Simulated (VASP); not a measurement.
A VASP calculation is set up with these files.

### POSCAR
```
Pt3Ti
3.94530
  0.9999999612   0.0000000000   0.0000000000
  0.0000000000   0.9999999612  -0.0074999997
  0.0000000000  -0.0074999997   0.9999999612
Ti Pt
1 3
Cartesian
  0.0000000000   0.0000000000   0.0000000000
  0.0000000000   0.4962499807   0.4962499807
  0.4999999806  -0.0037499999   0.4999999806
  0.4999999806   0.4999999806  -0.0037499999
```

**KPOINTS**
```
Automatic mesh
0
G
8 8 8
```

**INCAR**
```
! general
SYSTEM   =  Pt3Ti
PREC     =  Accurate
ENCUT    =  480
LREAL    =  F   ! projection in real space or not
LASPH    =  T   ! aspherical one-centre terms

! electronic loop
EDIFF    =  1E-7   ! SCF stop (eV)
NELM     =  100
ALGO     =  Normal
LMAXMIX  =  6   ! l cut-off of mixed one-centre charges

! smearing
ISMEAR   =  1   ! Methfessel-Paxton
SIGMA    =  0.1

! functional
GGA      =  PE   ! PBE

! ions
ISIF     =  2

! output
LWAVE    =  F
LCHARG   =  F
```

POTCAR, in this order: Ti_sv Pt (PBE.64 set). Program: vasp_std.

### Question
Translate this PBE calculation to Quantum ESPRESSO's pw.x.

### Answer
One equivalent input (not run):
```
&CONTROL
  calculation = 'scf'
  pseudo_dir = './pseudo'
  outdir = './out'
  tprnfor = .true.
  tstress = .true.
/
&SYSTEM
  ibrav = 0
  nat = 4
  ntyp = 2
  ecutwfc = 84
  occupations = 'smearing'
  smearing = 'methfessel-paxton'
  degauss = 0.00735
  input_dft = 'pbe'
/
&ELECTRONS
  conv_thr = 7.3e-09
  electron_maxstep = 100
/
ATOMIC_SPECIES
  Ti 47.867 Ti.upf
  Pt 195.084 Pt.upf
CELL_PARAMETERS angstrom
     3.9452998    0.0000000    0.0000000
     0.0000000    3.9452998   -0.0295897
     0.0000000   -0.0295897    3.9452998
ATOMIC_POSITIONS crystal
  Ti   0.0000000  0.0000000  0.0000000
  Pt   0.0000000  0.5000000  0.5000000
  Pt   0.5000000  0.0000000  0.5000000
  Pt   0.5000000  0.5000000  0.0000000
K_POINTS automatic
  8 8 8 0 0 0
```
Limits of the translation: the potentials are each code's own (VASP's PAW set, PseudoDojo norm-conserving files in pw.x), so ENCUT and ecutwfc are chosen apart and not converted; conv_thr bounds pw.x's estimated SCF error, while EDIFF bounds the energy change between steps.

The compound is Pt3Ti in the L1_2 structure. This cell was strained or had an atom moved on purpose.
